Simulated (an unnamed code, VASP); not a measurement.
# NbTeS: VASP beside the unnamed code

```xyz
3
Lattice="3.4877 0.0000 0.0000 -1.7439 3.0205 0.0000 0.0000 0.0000 32.0000" Properties=species:S:1:pos:R:3 pbc="T T T"
Nb    0.0000    0.0000   16.1825
S     0.0000    2.0136   17.5976
Te    0.0000    2.0136   14.2199
```

The cell was built by a generator and needn't be a form met in nature.

Alike in both runs: functional PBE; dispersion D3(BJ); k mesh 15 × 15 × 1; occupations gaussian, width 0.1 eV; no spin polarisation.

The unnamed code relaxed the structure, and its values are those at the end. VASP's run is a single point on that final structure, the one shown.

|  | VASP | unnamed code |
| --- | --- | --- |
| version | VASP 6.6.1 | unnamed code |
| potentials or method | VASP PAW PBE potentials, release 64 (Nb_sv, S, Te) | scalar-relativistic, plane waves, PAW |
| plane-wave cutoff (eV) | 520 | 420 |
| valence electrons in the cell | 25 | 35 |

```tsv
	VASP	unnamed code	unnamed code less VASP
gap on the k mesh at the Fermi level (eV)	none	none	-
rms of the force components (eV/Å)	0.010	0.002	-0.0078
```

A gap of «none» marks a metal or a gap that the smearing closes. The two sets of potentials don't hold the same shells in valence.

The runs have no spin-orbit coupling, so splittings on Te are missing.
